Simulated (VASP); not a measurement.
# W2CO2 in VASP: notebook, part 2 of 2

VASP 6.6.1.

### Step 5. Single point, PBE+D3(BJ) (biaxial strain -0.040, atoms relaxed)

INCAR

```
SYSTEM = W2CO2
ALGO     = Fast           ! electronic algorithm
DIPOL    = 0.5 0.5 0.500
EDIFF    = 1E-6           ! SCF threshold, eV
ENCUT    = 520            ! plane-wave cutoff, eV
GGA      = PE             ! functional
IDIPOL   = 3            
ISIF     = 2              ! what is computed and relaxed
ISMEAR   = 0              ! smearing method
IVDW     = 12             ! dispersion correction
LASPH    = .True.         ! aspherical terms in the spheres
LCHARG   = .False.        ! write CHGCAR
LDIPOL   = .True.       
LREAL    = .False.        ! projectors in reciprocal space
LWAVE    = .False.        ! write WAVECAR
NBANDS   = 30             ! bands
NELM     = 100            ! most SCF steps
PREC     = Accurate       ! precision mode
SIGMA    = 0.1            ! smearing width, eV
```

KPOINTS

```
k-points
0
Gamma
  15 15 1
  0 0 0
```

POSCAR

```
W2CO2
1.0
    2.9706377278      0.0000000000      0.0000000000
   -1.4853188639      2.5726477377      0.0000000000
    0.0000000000      0.0000000000     34.0000000000
W C O
2 1 2
Direct
    0.3333333333      0.6666666667      0.5345142681
    0.6666666667      0.3333333333      0.4654857319
    0.0000000000      0.0000000000      0.5000000000
    0.6666666667      0.3333333333      0.5697966302
    0.3333333333      0.6666666667      0.4302033698
```

Potentials or basis: VASP PAW PBE potentials, release 64 (W_sv, C, O).

Launch:

```console
> cat potpaw_PBE.64/W_sv/POTCAR potpaw_PBE.64/C/POTCAR potpaw_PBE.64/O/POTCAR > POTCAR
> mpirun -np 1 vasp_std > vasp.out
```

OUTCAR:

```text
SYSTEM = W2CO2
   EDIFF = 1E-6
   ENCUT = 520
   GGA = PE
   ISIF = 2
   ISMEAR = 0
   IVDW = 12
   LASPH = .True.
   LREAL = .False.
   NELM = 100
   PREC = Accurate
 IVDW          = 12

 ion  position               nearest neighbor table
   1  0.333  0.667  0.535-   3 2.08   3 2.08   3 2.08   4 2.09   4 2.09   4 2.09   2 2.91   2 2.91
                             2 2.91
   2  0.667  0.333  0.465-   3 2.08   3 2.08   3 2.08   5 2.09   5 2.09   5 2.09   1 2.91   1 2.91
                             1 2.91
   3  0.000  0.000  0.500-   1 2.08   2 2.08   1 2.08   2 2.08   2 2.08   1 2.08
   4  0.667  0.333  0.570-   1 2.09   1 2.09   1 2.09
   5  0.333  0.667  0.430-   2 2.09   2 2.09   2 2.09

[... 1008 lines left out ...]
  Total       7.16080     7.16080     0.41703     0.00000     0.00000     0.00000
  in kB      44.15331    44.15331     2.57141     0.00000     0.00000     0.00000
  external pressure =       30.29 kB  Pullay stress =        0.00 kB

 VOLUME and BASIS-vectors are now :
 -----------------------------------------------------------------------------
  energy-cutoff  :      520.00
  volume of cell :      259.84
      direct lattice vectors                 reciprocal lattice vectors
     2.970637728  0.000000000  0.000000000     0.336628055  0.194352298  0.000000000
    -1.485318864  2.572647738  0.000000000     0.000000000  0.388704596  0.000000000
     0.000000000  0.000000000 34.000000000     0.000000000  0.000000000  0.029411765

 POSITION                                       TOTAL-FORCE (eV/Angst)
 -----------------------------------------------------------------------------------
     -0.00000      1.71510     18.17349        -0.000000     -0.000000     -0.053322
      1.48532      0.85755     15.82651         0.000000      0.000000      0.053322
      0.00000      0.00000     17.00000        -0.000000      0.000000      0.000000
      1.48532      0.85755     19.37309        -0.000000      0.000000      0.129323
     -0.00000      1.71510     14.62691         0.000000     -0.000000     -0.129323
 -----------------------------------------------------------------------------------
    total drift:                                0.000000     -0.000000     -0.000000

  FREE ENERGIE OF THE ION-ELECTRON SYSTEM (eV)
  ---------------------------------------------------
  free  energy   TOTEN  =       -50.0888744972 eV

  energy  without entropy=      -50.0775968466  energy(sigma->0) =      -50.08323567

 vacuum level on the upper side and lower side of the slab         3.192         3.192
```

OSZICAR:

```text
N       E                     dE             d eps       ncg     rms          rms(c)
DAV:   1     0.435511914881E+03    0.43551E+03   -0.24545E+04  2044   0.122E+03
DAV:   2    -0.174236184782E+02   -0.45294E+03   -0.44199E+03  2086   0.340E+02
DAV:   3    -0.565103185592E+02   -0.39087E+02   -0.38320E+02  1954   0.100E+02
DAV:   4    -0.577308420751E+02   -0.12205E+01   -0.12081E+01  2098   0.190E+01
[... 13 lines left out ...]
RMM:  18    -0.488378430735E+02   -0.28950E-05   -0.35893E-07  1120   0.301E-03    0.141E-03
RMM:  19    -0.488378449909E+02   -0.19174E-05   -0.83208E-08   894   0.162E-03    0.300E-04
RMM:  20    -0.488378463285E+02   -0.13376E-05   -0.45980E-08   633   0.126E-03    0.649E-04
RMM:  21    -0.488378475546E+02   -0.12261E-05   -0.31924E-08   482   0.105E-03    0.230E-04
RMM:  22    -0.488378478720E+02   -0.31743E-06   -0.26695E-08   460   0.111E-03
   1 F= -.50088874E+02 E0= -.50083236E+02  d E =-.112777E-01
```

Run time: 4.7 min. Hardware: 1 thread of Intel Xeon Platinum 8375C at 2.90GHz (Ice Lake), shared host; peak memory 0.49 GiB.

Results:

| Quantity | Value |
| --- | --- |
| Free energy | -50.0889 eV |
| Largest force | 0.129 eV/Å |
| Band gap on the k mesh | none (metal or under the smearing width) |
| Dispersion energy per atom | -0.250 eV |

Forces in eV/Å, atoms in the order of the input:
```
W    0.000  0.000 -0.053
W    0.000  0.000  0.053
C    0.000  0.000  0.000
O    0.000  0.000  0.129
O    0.000  0.000 -0.129
```

Levels at points of the mesh, in eV from the Fermi level:
```tsv
k point	band 18	band 19	band 20	band 21	band 22	band 23	band 24	band 25	band 26	band 27
(0.00, 0.00, 0.00)	-3.58	-3.08	-3.08	-2.50	-2.50	-1.48	0.16	0.16	1.28	1.59
```

Spin-orbit coupling is left out, which matters for the levels of W.

### Step 6. The runs side by side

```csv
cell,further INCAR settings,gap on the mesh (eV),largest force (eV/Å),work function (eV)
"P-3m1, 56.39 Å³/atom",ALGO = Fast; EDIFF = 1e-07; NBANDS = 30,none,0.10,5.91
"P-3m1, 56.48 Å³/atom",ALGO = Fast; EDIFF = 1e-06; NBANDS = 30,none,0.09,-
"P-3m1, 56.39 Å³/atom",ALGO = Fast; EDIFF = 1e-06; NBANDS = 30,none,0.10,5.91
"biaxial strain -0.040, atoms relaxed",ALGO = Fast; EDIFF = 1e-06; NBANDS = 30,none,0.13,-
```

Alike in all rows: task single point; level PBE+D3(BJ); potentials or basis VASP PAW PBE potentials, release 64 (W_sv, C, O); no spin polarisation; k mesh 15 × 15 × 1; cutoff (eV) 520; smearing gaussian 0.1 eV.

Every run on the cell as given and a fine mesh finds a metal.

Absolute energies hang on the potentials; compare differences alone.
